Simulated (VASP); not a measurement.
Input:

```xyz
2
Lattice="0.0000 3.2077 3.2077 3.2077 0.0000 3.2077 3.2077 3.2077 0.0000" Properties=species:S:1:pos:R:3 pbc="T T T"
Hg     0.0000     0.0000     0.0000
Te     1.6039     1.6039     1.6039
```

Computed with PBE GGA, VASP's PBE PAW potentials (set 64) (plane waves; VASP 6.6.1). Run with 500 eV cut-off, 10×10×10 Γ-centred mesh, first-order Methfessel-Paxton smearing of 0.10 eV, potentials Hg Te.

Energy and stress use the plane-wave basis of the starting cell.

Problem. The ions, cell shape and volume at an external pressure of 10.0 GPa are relaxed. What does this cell relax into?

Solution. 
```xyz
2
Lattice="0.0000 3.1321 3.1321 3.1321 0.0000 3.1321 3.1321 3.1321 0.0000" Properties=species:S:1:pos:R:3 pbc="T T T"
Hg     0.0000     0.0000     0.0000
Te     1.5660     1.5660     1.5660
```
Space group F-43m (216), at a tolerance of 0.03 Å.

Problem. How do energy and volume change from the first to the last step?

Solution. The energy (σ→0) changes by +103.6 meV/atom and the volume by -6.9 %, in 3 ionic steps.

The compound is HgTe in the zinc blende structure. This run relaxes it under an external pressure of 10 GPa, where zinc blende is hypothetical: real HgTe changes to denser phases well below this pressure. Symmetry was kept, so distortions that lower it aren't found.
